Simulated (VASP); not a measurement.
Band gaps of GaAs (zinc blende) from VASP (PAW), without and with spin-orbit coupling. Semilocal levels are at their own relaxed cell, hybrids and mBJ at PBE's; 0.00 means no gap at that level.  mBJ is a potential without an energy functional, so only the levels count. Its runs without and with spin-orbit coupling used cutoffs of 520 and 350 eV and slightly different PBE cells, so its shift isn't purely the effect of the coupling, and a difference of a few hundredths of an eV from PBE's shift means little.

The cell of the PBE run:

Space group F-43m (No. 216); a = b = c = 5.742 Å, α = β = γ = 90.00°

```csv
atom,site,symmetry,x,y,z
Ga,4a,-43m,0.0000,0.0000,0.0000
As,4d,-43m,0.7500,0.7500,0.7500
```
(The calculation used a cell of 2 atoms; values per cell refer to that cell.)

| level | gap without SOC (eV) | gap with SOC (eV) | shift (eV) |
|---|---|---|---|
| PBE | 0.18 | [?] | [?] |
| mBJ (TB09) | 1.22 | [?] | [?] |

Task: Complete the blanks.

Result: 
- mBJ (TB09), gap with SOC (eV): 1.14
- mBJ (TB09), shift (eV): -0.08
- PBE, gap with SOC (eV): 0.07
- PBE, shift (eV): -0.11

Only levels that ran to the end are used. Left out are those held back, those with too coarse a band path, GW runs whose mesh misses a band edge, hybrids' fits of cells that aren't cubic and levels without matching references; a question may draw on a part of the rest.

The compound is GaAs in the zinc blende structure.
